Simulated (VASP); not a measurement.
All values below come from PBEsol GGA, VASP's PBE PAW potentials (set 64) (plane waves; VASP).

VASP ran on this input.

KPOINTS:
```
Automatic mesh
0
Gamma
8 8 8
0.5 0.5 0.5
```

File POSCAR:
```
Gd
1
    3.7042070000     0.0000000000     0.0000000000
   -1.8521040000     3.2079370000     0.0000000000
    0.0000000000     0.0000000000     6.0026390000
Gd
2
Direct
  0.3333330000   0.6666670000   0.2500000000
  0.6666670000   0.3333330000   0.7500000000
```

**INCAR**
```
LMAXMIX  =  6
ISIF  =  2
LREAL  =  .FALSE.
EDIFF  =  1E-6
PREC  =  Accurate
SYSTEM  =  Gd
LWAVE  =  .FALSE.
LASPH  =  .TRUE.   # aspherical one-centre terms
NELM  =  100   # most electronic steps
LCHARG  =  .FALSE.
ISMEAR  =  -1
ALGO  =  Normal   # blocked Davidson
ENCUT  =  210   # plane-wave cut-off (eV)
SIGMA  =  0.5   # width (eV)
GGA  =  PS   # PBEsol
```

POTCAR, in this order: Gd_3 (PBE.64 set). Program: vasp_std.

What VASP printed:

### OUTCAR
```
 ion  position               nearest neighbor table
   1  0.333  0.667  0.250-   2 3.69   2 3.69   2 3.69   2 3.69   2 3.69   2 3.69
   2  0.667  0.333  0.750-   1 3.69   1 3.69   1 3.69   1 3.69   1 3.69   1 3.69
  LATTYP: Found a hexagonal cell.
 ALAT       =     3.7042070000
 C/A-ratio  =     1.6204923213
 Subroutine PRICEL returns:
 Original cell was already a primitive cell.
 Subroutine GETGRP returns: Found 24 space group operations
The static configuration has the point symmetry D_3d.
 The point group associated with its full space group is D_6h.
The dynamic configuration has the point symmetry D_3d.
 Subroutine INISYM returns: Found 24 space group operations
 Subroutine IBZKPT returns following result:
 Found     80 irreducible k-points:

 Following reciprocal coordinates:
            Coordinates               Weight
  0.062500  0.062500  0.062500     12.000000
  0.187500  0.062500  0.062500     24.000000
  0.312500  0.062500  0.062500     24.000000
  0.437500  0.062500  0.062500     24.000000
 -0.437500  0.062500  0.062500     24.000000
 -0.312500  0.062500  0.062500     24.000000
 -0.187500  0.062500  0.062500     24.000000
 -0.062500  0.062500  0.062500     12.000000
  0.187500  0.187500  0.062500     12.000000
  0.312500  0.187500  0.062500     24.000000
  0.437500  0.187500  0.062500     24.000000
 -0.437500  0.187500  0.062500     24.000000
 -0.312500  0.187500  0.062500     24.000000
 -0.187500  0.187500  0.062500     12.000000
  0.312500  0.312500  0.062500     12.000000
  0.437500  0.312500  0.062500     24.000000
 -0.437500  0.312500  0.062500     24.000000
 -0.312500  0.312500  0.062500     12.000000
  0.437500  0.437500  0.062500     12.000000
 -0.437500  0.437500  0.062500     12.000000
  0.062500  0.062500  0.187500     12.000000
  0.187500  0.062500  0.187500     24.000000
  0.312500  0.062500  0.187500     24.000000
  0.437500  0.062500  0.187500     24.000000
 -0.437500  0.062500  0.187500     24.000000
 -0.312500  0.062500  0.187500     24.000000
 -0.187500  0.062500  0.187500     24.000000
 -0.062500  0.062500  0.187500     12.000000
  0.187500  0.187500  0.187500     12.000000
  0.312500  0.187500  0.187500     24.000000
  0.437500  0.187500  0.187500     24.000000
 -0.437500  0.187500  0.187500     24.000000
 -0.312500  0.187500  0.187500     24.000000
 -0.187500  0.187500  0.187500     12.000000
  0.312500  0.312500  0.187500     12.000000
  0.437500  0.312500  0.187500     24.000000
 -0.437500  0.312500  0.187500     24.000000
 -0.312500  0.312500  0.187500     12.000000
  0.437500  0.437500  0.187500     12.000000
 -0.437500  0.437500  0.187500     12.000000
   k-points           NKPTS =     80   k-points in BZ     NKDIM =     80   number of bands    NBANDS=     13
   number of dos      NEDOS =    301   number of ions     NIONS =      2
   total plane-waves  NPLWV =   9072
   dimension x,y,z NGX =    18 NGY =   18 NGZ =   28
   dimension x,y,z NGXF=    36 NGYF=   36 NGZF=   56
   ions per type =               2
   PREC   = accura    normal or accurate (medium, high low for compatibility)
   ISTART =      0    job   : 0-new  1-cont  2-samecut
   ICHARG =      2    charge: 1-file 2-atom 10-const
   ISPIN  =      1    spin polarized calculation?
   LNONCOLLINEAR =      F non collinear calculations
   LSORBIT =      F    spin-orbit coupling
   INIWAV =      1    electr: 0-lowe 1-rand  2-diag
   ENCUT  =  210.0 eV  15.43 Ry    3.93 a.u.   4.38  4.38  7.09*2*pi/ulx,y,z
   NELM   =    100;   NELMIN=  2; NELMDL= -5     # of ELM steps
   EDIFF  = 0.1E-05   stopping-criterion for ELM
   LREAL  =      F    real-space projection
...
```

**OSZICAR**
```
       N       E                     dE             d eps       ncg     rms          rms(c)
DAV:   1     0.204635501535E+02    0.20464E+02   -0.58025E+03  2224   0.622E+02
DAV:   2    -0.100454515316E+02   -0.30509E+02   -0.29355E+02  2530   0.145E+02
DAV:   3    -0.111063053994E+02   -0.10609E+01   -0.10043E+01  2720   0.193E+01
DAV:   4    -0.111274605719E+02   -0.21155E-01   -0.20961E-01  2672   0.297E+00
DAV:   5    -0.111282976370E+02   -0.83707E-03   -0.82976E-03  3036   0.341E-01    0.221E+01
DAV:   6    -0.111265327504E+02    0.17649E-02   -0.19040E-02  2288   0.988E-01    0.132E+01
DAV:   7    -0.111325635835E+02   -0.60308E-02   -0.31099E-02  2280   0.127E+00    0.172E-01
DAV:   8    -0.111321810905E+02    0.38249E-03   -0.18549E-03  2455   0.302E-01    0.450E-02
DAV:   9    -0.111321760741E+02    0.50163E-05   -0.26183E-04  2623   0.104E-01    0.311E-02
DAV:  10    -0.111321761142E+02   -0.40069E-07   -0.49148E-05  2638   0.314E-02    0.321E-02
DAV:  11    -0.111321782699E+02   -0.21557E-05   -0.20652E-05  2262   0.110E-02    0.310E-03
DAV:  12    -0.111321795979E+02   -0.13280E-05   -0.12009E-05  1465   0.413E-03    0.200E-03
DAV:  13    -0.111321804149E+02   -0.81697E-06   -0.81603E-06  1325   0.187E-03
   1 F= -.11132180E+02 E0= -.99730581E+01  d E =-.231824E+01
```

### OUTCAR
```
------------------------ aborting loop because EDIFF is reached ----------------------------------------
  FORCE on cell =-STRESS in cart. coord.  units (eV):
  Direction    XX          YY          ZZ          XY          YZ          ZX
  --------------------------------------------------------------------------------------
  Total       -1.1971452     -1.1971449     -1.2746060      0.0000002      0.0000000      0.0000000
  in kB      -26.8902040    -26.8901979    -28.6301241      0.0000042      0.0000000      0.0000000
  external PRESSURE =     -27.4701753 kB  Pullay stress =       0.0000000 kB
  volume of cell :       71.33
      direct lattice vectors                 reciprocal lattice vectors
     3.704207000  0.000000000  0.000000000     0.269963315  0.155863452  0.000000000
    -1.852104000  3.207937000  0.000000000     0.000000000  0.311726820  0.000000000
     0.000000000  0.000000000  6.002639000     0.000000000  0.000000000  0.166593393
 POSITION                                       TOTAL-FORCE (eV/Angst)
 -----------------------------------------------------------------------------------
     -0.00000      2.13863      1.50066         0.000000     -0.000000      0.000000
      1.85211      1.06931      4.50198        -0.000000      0.000000      0.000000
 -----------------------------------------------------------------------------------
    total drift:                                0.000040     -0.000023      0.000070
  FREE ENERGIE OF THE ION-ELECTRON SYSTEM (eV)
  ---------------------------------------------------
  free  energy   TOTEN  =       -11.1321804149 eV

  energy  without entropy=       -8.8139358345  energy(sigma->0) =       -9.97305812
```
(Selected blocks of OUTCAR.)

The 4f electrons are frozen in the core of the lanthanide potential, so the 4f levels and their magnetism are missing. The run is also not spin-polarised, while real Gd is a ferromagnetic metal at low temperature. At this cut-off the stress carries a Pulay error, which pulls relaxed volumes low.

The structure is a computed database's hcp Gd entry with its cell scaled, so the pressure is not that of an equilibrium cell; how it stands against other phases isn't given here. The cell was not relaxed at this level. The run is one of a series of settings (ENCUT = 210, ISMEAR = -1, ISPIN removed, the spin start removed, SIGMA = 0.5, KPOINTS 8×8×8 Γ-centred mesh shifted by (0.5, 0.5, 0.5), POTCAR Gd_3 (PBE.64 set) against the base run), some of them coarse on purpose. The Fermi–Dirac smearing of 0.5 eV is very wide: its entropy term is -2.318 eV per cell. VASP warned that the highest band is occupied, so more bands are needed.
